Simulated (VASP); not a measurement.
OSZICAR of a VASP run on AlNi3 (space group Pm-3m):

**OSZICAR**
```
       N       E                     dE             d eps       ncg     rms          rms(c)
DAV:   1     0.140241599066E+03    0.14024E+03   -0.10180E+04  3292   0.119E+03
DAV:   2    -0.195999759807E+02   -0.15984E+03   -0.15154E+03  3227   0.271E+02
DAV:   3    -0.249737978083E+02   -0.53738E+01   -0.52015E+01  3794   0.676E+01
DAV:   4    -0.250479006573E+02   -0.74103E-01   -0.74078E-01  3762   0.680E+00
DAV:   5    -0.250501177381E+02   -0.22171E-02   -0.22170E-02  3854   0.115E+00    0.228E+01
DAV:   6    -0.266128671019E+02   -0.15627E+01   -0.51663E+01  3708   0.116E+02    0.211E+01
DAV:   7    -0.220055182860E+02    0.46073E+01   -0.15886E+01  3705   0.633E+01    0.279E+00
DAV:   8    -0.219746617135E+02    0.30857E-01   -0.31636E-01  3554   0.420E+00    0.160E+00
DAV:   9    -0.219513617302E+02    0.23300E-01   -0.25229E-02  3996   0.214E+00    0.737E-01
DAV:  10    -0.219490322790E+02    0.23295E-02   -0.30158E-03  3831   0.577E-01    0.154E-01
DAV:  11    -0.219489998759E+02    0.32403E-04   -0.30864E-04  3636   0.201E-01    0.936E-02
DAV:  12    -0.219490116017E+02   -0.11726E-04   -0.67978E-05  4223   0.129E-01    0.725E-02
DAV:  13    -0.219490353258E+02   -0.23724E-04   -0.30684E-05  3933   0.788E-02    0.340E-02
DAV:  14    -0.219490550872E+02   -0.19761E-04   -0.27729E-05  3861   0.751E-02    0.294E-02
DAV:  15    -0.219490737264E+02   -0.18639E-04   -0.29066E-05  3770   0.908E-02    0.243E-02
DAV:  16    -0.219490888444E+02   -0.15118E-04   -0.16489E-05  3757   0.629E-02    0.212E-02
DAV:  17    -0.219490946884E+02   -0.58440E-05   -0.29719E-06  2840   0.191E-02    0.200E-02
DAV:  18    -0.219490557864E+02    0.38902E-04   -0.55787E-05  3740   0.132E-01    0.320E-02
DAV:  19    -0.219490761122E+02   -0.20326E-04   -0.24103E-04  3734   0.283E-01    0.249E-02
DAV:  20    -0.219491148603E+02   -0.38748E-04   -0.22506E-05  3551   0.483E-02    0.136E-02
DAV:  21    -0.219491100304E+02    0.48299E-05   -0.83222E-05  3738   0.164E-01    0.173E-02
DAV:  22    -0.219491234479E+02   -0.13418E-04   -0.49980E-05  3866   0.107E-01    0.140E-02
DAV:  23    -0.219491378230E+02   -0.14375E-04   -0.80164E-06  3212   0.310E-02    0.623E-03
DAV:  24    -0.219491218405E+02    0.15983E-04   -0.57672E-05  3734   0.134E-01    0.151E-02
DAV:  25    -0.219491198241E+02    0.20164E-05   -0.24410E-05  3924   0.729E-02    0.143E-02
DAV:  26    -0.219491082003E+02    0.11624E-04   -0.26328E-05  3724   0.892E-02    0.181E-02
DAV:  27    -0.219490781274E+02    0.30073E-04   -0.34069E-04  3734   0.330E-01    0.272E-02
DAV:  28    -0.219490610513E+02    0.17076E-04   -0.28301E-04  3808   0.270E-01    0.323E-02
DAV:  29    -0.219491410037E+02   -0.79952E-04   -0.10485E-04  3698   0.164E-01    0.594E-03
DAV:  30    -0.219491435624E+02   -0.25587E-05   -0.35283E-06  2841   0.326E-02    0.174E-03
DAV:  31    -0.219491428824E+02    0.68001E-06   -0.48559E-06  2692   0.378E-02
   1 F= -.21949143E+02 E0= -.21878479E+02  d E =-.141327E+00  mag=     0.0978
       N       E                     dE             ncg
       N       E                     dE             ncg
```

Which electronic solver shows in the log?

It is blocked Davidson (ALGO = Normal, or the opening steps of other solvers). The INCAR had ALGO = Normal.

How was spin treated?

Collinear spin (ISPIN = 2): the summary line carries one mag value, 0.10 μB in the cell. This weak itinerant moment depends strongly on the settings: Fermi–Dirac smearing of 0.1 eV and a compressed cell both tend to shrink it, so it isn't PBE's ground-state moment at equilibrium.

Can the final energy be trusted as converged?

Self-consistency was reached. It stopped with EDIFF = 1E-6, NELM = 100 (PBE GGA, plane waves, VASP's PBE PAW potentials (set 64)).  The run has a spin-polarised start.

The structure comes from a computed database's AlNi3 entry; how it stands against other phases isn't given here. The cell was not relaxed at this level and is under about 6.6 GPa of pressure.
